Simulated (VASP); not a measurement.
Level of theory: LDA (Ceperley-Alder, Perdew-Zunger), VASP's LDA PAW potentials (set 64) (plane waves; VASP).

VASP ran on this input.

INCAR:
```
LWAVE = .TRUE.
ISMEAR = 1
ALGO = Normal
ENCUT = 400
SYSTEM = HgTe
ISIF = 2   ! forces and stress, cell fixed
PREC = Accurate
SIGMA = 0.1   ! width (eV)
LREAL = .FALSE.   ! projection in real space or not
LCHARG = .FALSE.
EDIFF = 1E-6
LASPH = .TRUE.   ! aspherical one-centre terms
LORBIT = 11   ! lm-projected
NELM = 100   ! most electronic steps
LMAXMIX = 6   ! l cut-off of mixed one-centre charges
```

**KPOINTS_OPT**
```
k-points along high-symmetry lines
15
Line-mode
Reciprocal
  0.000000   0.000000   0.000000 ! GAMMA
  0.500000   0.500000   0.000000 ! S

  0.000000   0.000000   0.000000 ! GAMMA
  0.000000   0.000000   0.500000 ! Z

  0.000000   0.000000   0.000000 ! GAMMA
  0.500000   0.000000   0.000000 ! X

  0.000000   0.000000   0.000000 ! GAMMA
  0.000000   0.500000   0.000000 ! Y

  0.000000   0.000000   0.000000 ! GAMMA
  0.500000   0.000000   0.500000 ! U

  0.000000   0.000000   0.000000 ! GAMMA
  0.000000   0.500000   0.500000 ! T

  0.500000   0.500000   0.000000 ! S
  0.500000   0.500000   0.500000 ! R

  0.000000   0.000000   0.500000 ! Z
  0.500000   0.500000   0.500000 ! R
```

File POSCAR:
```
HgTe
1
    6.4314702344     0.0000000000     0.0000000000
    0.0000000000     4.5649998338     0.0000000000
    0.0000000000     0.0000000000     4.5649998338
Hg Te
2 2
Direct
  0.0000000000   0.0000000000   0.0000000000
  0.5000000000   0.5000000000   0.5000000000
  0.2500000000   0.0000000000   0.5000000000
  0.7500000000   0.5000000000   0.0000000000
```

**KPOINTS**
```
Automatic mesh
0
Gamma
5 7 7
0 0 0
```

POTCAR, in this order: Hg Te (LDA.64 set). Program: vasp_std.

Output of the run:

### OSZICAR
```
       N       E                     dE             d eps       ncg     rms          rms(c)
DAV:   1     0.209115760788E+03    0.20912E+03   -0.13836E+04  1320   0.115E+03
DAV:   2     0.582640844735E+00   -0.20853E+03   -0.20326E+03  1492   0.291E+02
DAV:   3    -0.103870231974E+02   -0.10970E+02   -0.10910E+02  1560   0.680E+01
DAV:   4    -0.105325145586E+02   -0.14549E+00   -0.14544E+00  1656   0.732E+00
DAV:   5    -0.105339018878E+02   -0.13873E-02   -0.13873E-02  1596   0.736E-01    0.114E+01
DAV:   6    -0.101019510587E+02    0.43195E+00   -0.11606E+00  1440   0.127E+01    0.863E+00
DAV:   7    -0.100821322248E+02    0.19819E-01   -0.38901E-01  1380   0.380E+00    0.274E+00
DAV:   8    -0.100740944141E+02    0.80378E-02   -0.54267E-02  1386   0.251E+00    0.928E-01
DAV:   9    -0.100739953827E+02    0.99031E-04   -0.45128E-03  1482   0.690E-01    0.290E-01
DAV:  10    -0.100738462364E+02    0.14915E-03   -0.57352E-04  1498   0.235E-01    0.504E-02
DAV:  11    -0.100738482154E+02   -0.19790E-05   -0.22619E-04  1374   0.131E-01    0.518E-02
DAV:  12    -0.100738453837E+02    0.28317E-05   -0.13252E-05  1490   0.333E-02    0.435E-02
DAV:  13    -0.100738427902E+02    0.25935E-05   -0.99338E-06  1368   0.220E-02    0.189E-02
DAV:  14    -0.100738427576E+02    0.32524E-07   -0.18417E-06   702   0.119E-02
   1 F= -.10073843E+02 E0= -.10073795E+02  d E =-.142481E-03
       N       E                     dE             ncg
       N       E                     dE             ncg
       N       E                     dE             ncg
       N       E                     dE             ncg
```

### OUTCAR
```
------------------------ aborting loop because EDIFF is reached ----------------------------------------
  FORCE on cell =-STRESS in cart. coord.  units (eV):
  Direction    XX          YY          ZZ          XY          YZ          ZX
  --------------------------------------------------------------------------------------
  Total       -0.0090188     -0.0252361     -0.0252361      0.0000000      0.0000000      0.0000000
  in kB       -0.1078115     -0.3016761     -0.3016761      0.0000000      0.0000000      0.0000000
  external PRESSURE =      -0.2370546 kB  Pullay stress =       0.0000000 kB
  volume of cell :      134.03
      direct lattice vectors                 reciprocal lattice vectors
     6.431470234  0.000000000  0.000000000     0.155485443  0.000000000  0.000000000
     0.000000000  4.564999834  0.000000000     0.000000000  0.219058058  0.000000000
     0.000000000  0.000000000  4.564999834     0.000000000  0.000000000  0.219058058
 POSITION                                       TOTAL-FORCE (eV/Angst)
 -----------------------------------------------------------------------------------
      0.00000      0.00000      0.00000        -0.000000     -0.000000     -0.000000
      3.21574      2.28250      2.28250        -0.000000     -0.000000      0.000000
      1.60787      0.00000      2.28250         0.000000      0.000000      0.000000
      4.82360      2.28250      0.00000         0.000000     -0.000000      0.000000
 -----------------------------------------------------------------------------------
    total drift:                               -0.000001     -0.000000     -0.000000
  FREE ENERGIE OF THE ION-ELECTRON SYSTEM (eV)
  ---------------------------------------------------
  free  energy   TOTEN  =       -10.0738427576 eV

  energy  without entropy=      -10.0737002764  energy(sigma->0) =      -10.07379526

 total charge

# of ion       s       p       d       tot
------------------------------------------
    1        0.758   0.431   9.350  10.539
    2        0.758   0.431   9.350  10.539
    3        1.376   1.975   0.036   3.386
    4        1.376   1.975   0.036   3.386
--------------------------------------------------
tot          4.267   4.811  18.772  27.851
```
(Selected blocks of OUTCAR.)

### OUTCAR
```
 val. band max:        2.9920392746   @ k =   0.0000   0.0000   0.0000

 cond. band min:       3.6278763381   @ k =   0.4000   0.4286   0.0000


 Fermi energy:         3.0000344744

 k-point     1 :       0.0000    0.0000    0.0000
  band No.  band energies     occupation
      1      -9.1113      2.00000
      2      -8.3212      2.00000
      3      -4.4351      2.00000
      4      -4.4351      2.00000
      5      -4.4348      2.00000
      6      -4.2646      2.00000
      7      -4.0865      2.00000
      8      -4.0865      2.00000
      9      -3.8943      2.00000
     10      -3.8914      2.00000
     11      -3.8299      2.00000
     12      -3.4358      2.00000
     13      -2.5233      2.00000
     14       0.6470      2.00000
     15       0.6470      2.00000
     16       2.1345      2.00000
     17       2.9802      1.32843
     18       2.9802      1.32843
     19       2.9920      1.13484
     20       4.7827     -0.00000
     21       5.2757      0.00000
     22       7.1281      0.00000

 k-point     2 :       0.2000    0.0000    0.0000
  band No.  band energies     occupation
      1      -9.0430      2.00000
      2      -8.4041      2.00000
      3      -4.4301      2.00000
      4      -4.4075      2.00000
      5      -4.4075      2.00000
      6      -4.2760      2.00000
      7      -4.1268      2.00000
      8      -4.1268      2.00000
      9      -3.9021      2.00000
     10      -3.8882      2.00000
     11      -3.8361      2.00000
     12      -3.6923      2.00000
     13      -1.9913      2.00000
     14       0.8210      2.00000
     15       0.8210      2.00000
     16       1.2657      2.00000
     17       2.6591      2.00002
     18       2.6591      2.00002
     19       3.8382     -0.00000
     20       4.7900     -0.00000
     21       5.4451      0.00000
     22       6.5769      0.00000

 k-point     3 :       0.4000    0.0000    0.0000
  band No.  band energies     occupation
      1      -8.8574      2.00000
...
```

Unless said otherwise, spin-orbit coupling is left out, though it shifts the bands of the heavy elements here.

The compound is HgTe in the zinc blende structure. This periodic bulk cell, without surfaces or vacuum, stands for a (110) film at an in-plane strain of +0 % and +0 %. It is slightly tetragonal: its axis ratio is 1.409, where a cubic crystal has √2. The small splitting of bands 17 to 19 at Γ is therefore not a property of cubic HgTe.

The run is gapless. The printed band edges don't bound a gap: band 19 is partly filled at Γ and counted there as valence, while the same band is empty at the other k-points shown.
